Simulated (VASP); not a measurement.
All values below come from PBE GGA, VASP's PBE PAW potentials (set 64) (plane waves; VASP).

Input for VASP

INCAR:
```
! general
SYSTEM  = TiCo
PREC    = Accurate
ENCUT   = 400
LREAL   = Auto
LASPH   = .True.

! electronic loop
EDIFF   = 1E-6
NELM    = 100
ALGO    = Normal
LMAXMIX = 4

! smearing
ISMEAR  = 0
SIGMA   = 0.05

! functional
GGA     = PE

! spin
ISPIN   = 2

! ions
ISIF    = 2

! output
LWAVE   = .False.
LCHARG  = .False.
LORBIT  = 11
```

KPOINTS:
```
Automatic mesh
0
Gamma
6 6 6
0 0 0
```

POSCAR:
```
TiCo
11.9216520
  0.5000000166   0.0000000000   0.0000000000
  0.0000000000   0.5000000166   0.0000000000
  0.0000000000   0.0000000000   0.5000000166
Ti Co
8 8
Cart
  0.0000000000   0.0000000000   0.0000000000
  0.0000000000   0.0000000000   0.2500000083
  0.0000000000   0.2500000083   0.0000000000
  0.0000000000   0.2500000083   0.2500000083
  0.2500000083   0.0000000000   0.0000000000
  0.2500000083   0.0000000000   0.2500000083
  0.2500000083   0.2500000083   0.0000000000
  0.2500000083   0.2500000083   0.2500000083
  0.1250000041   0.1250000041   0.1250000041
  0.1250000041   0.1250000041   0.3750000124
  0.1250000041   0.3750000124   0.1250000041
  0.1250000041   0.3750000124   0.3750000124
  0.3750000124   0.1250000041   0.1250000041
  0.3750000124   0.1250000041   0.3750000124
  0.3750000124   0.3750000124   0.1250000041
  0.3750000124   0.3750000124   0.3750000124
```

POTCAR, in this order: Ti_sv Co (PBE.64 set). Program: vasp_std. The INCAR's line for the spin-polarised start is left out here.

The resulting files:

File OSZICAR:
```
       N       E                     dE             d eps       ncg     rms          rms(c)
DAV:   1     0.191762063249E+04    0.19176E+04   -0.65032E+04  8000   0.186E+03
DAV:   2     0.143982922512E+03   -0.17736E+04   -0.17397E+04  8000   0.564E+02
DAV:   3    -0.943277239297E+02   -0.23831E+03   -0.22738E+03  9596   0.209E+02
DAV:   4    -0.139242278361E+03   -0.44915E+02   -0.43981E+02 13296   0.690E+01
DAV:   5    -0.143206746333E+03   -0.39645E+01   -0.39304E+01 12860   0.179E+01    0.376E+01
DAV:   6    -0.129646881635E+03    0.13560E+02   -0.10988E+02 10388   0.671E+01    0.218E+01
DAV:   7    -0.152150776423E+03   -0.22504E+02   -0.22968E+02 13356   0.652E+01    0.695E+01
DAV:   8    -0.124499395375E+03    0.27651E+02   -0.15476E+02 11576   0.508E+01    0.511E+00
DAV:   9    -0.125096295211E+03   -0.59690E+00   -0.51858E+00 11632   0.849E+00    0.573E+00
DAV:  10    -0.125069257232E+03    0.27038E-01   -0.83413E-01 10792   0.469E+00    0.370E+00
DAV:  11    -0.125088365098E+03   -0.19108E-01   -0.27915E-01 12784   0.356E+00    0.185E+00
DAV:  12    -0.125094898454E+03   -0.65334E-02   -0.25092E-01 11212   0.314E+00    0.128E+00
DAV:  13    -0.125091332929E+03    0.35655E-02   -0.31439E-02 11816   0.807E-01    0.609E-01
DAV:  14    -0.125089669742E+03    0.16632E-02   -0.14144E-02 10824   0.762E-01    0.122E-01
DAV:  15    -0.125089718773E+03   -0.49030E-04   -0.88057E-04 11648   0.131E-01    0.841E-02
DAV:  16    -0.125089701331E+03    0.17442E-04   -0.57390E-04 11584   0.147E-01    0.256E-02
DAV:  17    -0.125089709440E+03   -0.81096E-05   -0.53837E-05 10680   0.418E-02    0.215E-02
DAV:  18    -0.125089705053E+03    0.43873E-05   -0.20089E-05 10252   0.316E-02    0.963E-03
DAV:  19    -0.125089704720E+03    0.33286E-06   -0.31429E-06  6984   0.931E-03
   1 F= -.12508970E+03 E0= -.12507015E+03  d E =-.391141E-01  mag=    -0.0000
```

OUTCAR:
```
------------------------ aborting loop because EDIFF is reached ----------------------------------------
  FORCE on cell =-STRESS in cart. coord.  units (eV):
  Direction    XX          YY          ZZ          XY          YZ          ZX
  --------------------------------------------------------------------------------------
  Total       -2.1072156     -2.1072156     -2.1072156     -0.0000000     -0.0000000     -0.0000000
  in kB      -15.9404356    -15.9404356    -15.9404356     -0.0000000     -0.0000000     -0.0000000
  external PRESSURE =     -15.9404356 kB  Pullay stress =       0.0000000 kB
  volume of cell :      211.80
      direct lattice vectors                 reciprocal lattice vectors
     5.960826198  0.000000000  0.000000000     0.167761979  0.000000000  0.000000000
     0.000000000  5.960826198  0.000000000     0.000000000  0.167761979  0.000000000
     0.000000000  0.000000000  5.960826198     0.000000000  0.000000000  0.167761979
 POSITION                                       TOTAL-FORCE (eV/Angst)
 -----------------------------------------------------------------------------------
      0.00000      0.00000      0.00000         0.000000     -0.000000     -0.000000
      0.00000      0.00000      2.98041         0.000000     -0.000000     -0.000000
      0.00000      2.98041      0.00000        -0.000000     -0.000000      0.000000
      0.00000      2.98041      2.98041        -0.000000      0.000000      0.000000
      2.98041      0.00000      0.00000         0.000000      0.000000     -0.000000
      2.98041      0.00000      2.98041         0.000000     -0.000000      0.000000
      2.98041      2.98041      0.00000         0.000000      0.000000      0.000000
      2.98041      2.98041      2.98041        -0.000000      0.000000     -0.000000
      1.49021      1.49021      1.49021         0.000000     -0.000000     -0.000000
      1.49021      1.49021      4.47062        -0.000000     -0.000000      0.000000
      1.49021      4.47062      1.49021        -0.000000      0.000000     -0.000000
      1.49021      4.47062      4.47062         0.000000      0.000000     -0.000000
      4.47062      1.49021      1.49021         0.000000     -0.000000     -0.000000
      4.47062      1.49021      4.47062        -0.000000     -0.000000     -0.000000
      4.47062      4.47062      1.49021        -0.000000      0.000000      0.000000
      4.47062      4.47062      4.47062        -0.000000      0.000000      0.000000
 -----------------------------------------------------------------------------------
    total drift:                               -0.000000      0.000000      0.000000
  FREE ENERGIE OF THE ION-ELECTRON SYSTEM (eV)
  ---------------------------------------------------
  free  energy   TOTEN  =      -125.0897047200 eV

  energy  without entropy=     -125.0505906158  energy(sigma->0) =     -125.07014767

 total charge

# of ion       s       p       d       tot
------------------------------------------
    1        2.245   6.179   1.865  10.289
    2        2.245   6.179   1.865  10.289
    3        2.245   6.179   1.865  10.289
    4        2.245   6.179   1.865  10.289
    5        2.245   6.179   1.865  10.289
    6        2.245   6.179   1.865  10.289
    7        2.245   6.179   1.865  10.289
    8        2.245   6.179   1.865  10.289
    9        0.525   0.450   7.334   8.309
   10        0.525   0.450   7.334   8.309
   11        0.525   0.450   7.334   8.309
   12        0.525   0.450   7.334   8.309
   13        0.525   0.450   7.334   8.309
   14        0.525   0.450   7.334   8.309
   15        0.525   0.450   7.334   8.309
   16        0.525   0.450   7.334   8.309
--------------------------------------------------
tot         22.158  53.028  73.597 148.782

 magnetization (x)

# of ion       s       p       d       tot
------------------------------------------
    1        0.000   0.000   0.000   0.000
    2        0.000   0.000   0.000   0.000
    3        0.000   0.000   0.000   0.000
    4        0.000   0.000   0.000   0.000
    5        0.000   0.000   0.000   0.000
    6        0.000   0.000   0.000   0.000
    7        0.000   0.000   0.000   0.000
    8        0.000   0.000   0.000   0.000
    9       -0.016   0.012   0.614   0.611
   10        0.016  -0.012  -0.614  -0.611
   11        0.016  -0.012  -0.614  -0.611
   12       -0.016   0.012   0.614   0.611
   13        0.016  -0.012  -0.614  -0.611
   14       -0.016   0.012   0.614   0.611
   15       -0.016   0.012   0.614   0.611
   16        0.016  -0.012  -0.614  -0.611
--------------------------------------------------
tot          0.000   0.000  -0.000  -0.000
```
(Selected blocks of OUTCAR.)

The run starts from an antiferromagnetic order: Ti at zero, Co at 1 and -1 μB, alternating between neighbouring cells of the 2×2×2 supercell. Other magnetic orders and the non-magnetic state aren't compared here, so this need not be the ground state.

The structure comes from a computed database's TiCo entry (Pm-3m); how it stands against other phases isn't given here. It was relaxed beforehand, but the cell was held fixed in this run, where a pressure of about -16 kB remains.
